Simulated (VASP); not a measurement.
Computed with PBEsol GGA, VASP's PBE PAW potentials (set 64) (plane waves; VASP).

VASP input:

### INCAR
```
SYSTEM  =  TaAs2
PREC  =  Accurate; ENCUT  =  300; LREAL  =  .FALSE.
LASPH  =  .TRUE.
EDIFF  =  1E-6; NELM  =  100; ALGO  =  Normal
LMAXMIX  =  6
ISMEAR  =  -1; SIGMA  =  0.1
GGA  =  PS
ISIF  =  2
LWAVE  =  .FALSE.; LCHARG  =  .FALSE.
```

**KPOINTS**
```
Automatic mesh
0
Gamma
4 4 2
0 0 0
```

File POSCAR:
```
TaAs2
1
    4.6837500000    -1.7099550000     0.0000000000
    4.6837500000     1.7099550000     0.0000000000
   -3.8745650000     0.0000000000     6.7702760000
Ta As
2 4
Direct
  0.8425100000   0.8425100000   0.8038400000
  0.1574900000   0.1574900000   0.1961600000
  0.1397500000   0.1397500000   0.5278400000
  0.8602500000   0.8602500000   0.4721600000
  0.5943500000   0.5943500000   0.8940800000
  0.4056500000   0.4056500000   0.1059200000
```

POTCAR, in this order: Ta_pv As (PBE.64 set). Program: vasp_std.

Task: What will the output report for the number of irreducible k-points (NKPTS), largest plane-wave count, number of space-group operations, FFT grid (NGX, NGY, NGZ)?

Result: 
```
Property                                      Result
--------------------------------------  ------------
number of irreducible k-points (NKPTS)            14
largest plane-wave count                        1296
number of space-group operations                   4
FFT grid (NGX, NGY, NGZ)                28 × 28 × 48
```

The structure comes from a computed database's TaAs2 entry; how it stands against other phases isn't given here. The cell was not relaxed at this level. The k-mesh is coarse (spacing up to 0.50 per Å, 2π included); the values above are set-up counts that follow from the input, not results to converge.
